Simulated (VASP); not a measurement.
Mo2C: single point with PBE+D3(BJ)

Mo2C, a slab with vacuum:

```
Mo C
1.0
     2.88373    0.00000    0.00000
    -1.44186    2.49738    0.00000
     0.00000    0.00000   30.00000
Mo C
2 1
Direct
  0.33333 0.66667 0.54248
  0.66667 0.33333 0.45752
  0.00000 0.00000 0.50000
```

The cell was built by a generator and needn't be a form met in nature.

| Property | Result |
| --- | --- |
| Program | VASP 6.6.1 |
| Task | single point |
| Functional | PBE |
| Dispersion | D3(BJ) |
| Potentials or basis | VASP PAW PBE potentials, release 64 (Mo_sv, C) |
| Cutoff | 520 eV |
| k mesh | 18 × 18 × 1 |
| Occupations | gaussian, width 0.1 eV |
| Spin | no spin polarisation |

- Largest force: 0.030 eV/Å
- Band gap on the k mesh: none (metal or under the smearing width)
- Dispersion energy per atom: -0.324 eV
- Work function of the upper face: 4.98 eV
- Work function of the lower face: 4.98 eV

Forces in eV/Å, atoms in the order of the input:
```
Mo   0.000  0.000  0.030
Mo   0.000  0.000 -0.030
C    0.000  0.000  0.000
```

Levels at points of the mesh, in eV from the Fermi level:
| k point | band 14 | band 15 | band 16 | band 17 | band 18 | band 19 |
| --- | --- | --- | --- | --- | --- | --- |
| (0.00, 0.00, 0.00) | -0.98 | -0.98 | -0.64 | -0.55 | 0.69 | 0.69 |
| (0.50, 0.00, 0.00) | -0.38 | 0.05 | 1.19 | 1.35 | 1.51 | 2.83 |

Run time: 2.6 min on 1 thread of Intel(R) Xeon(R) 6975P-C (Granite Rapids) (shared host), peak memory 0.45 GiB.
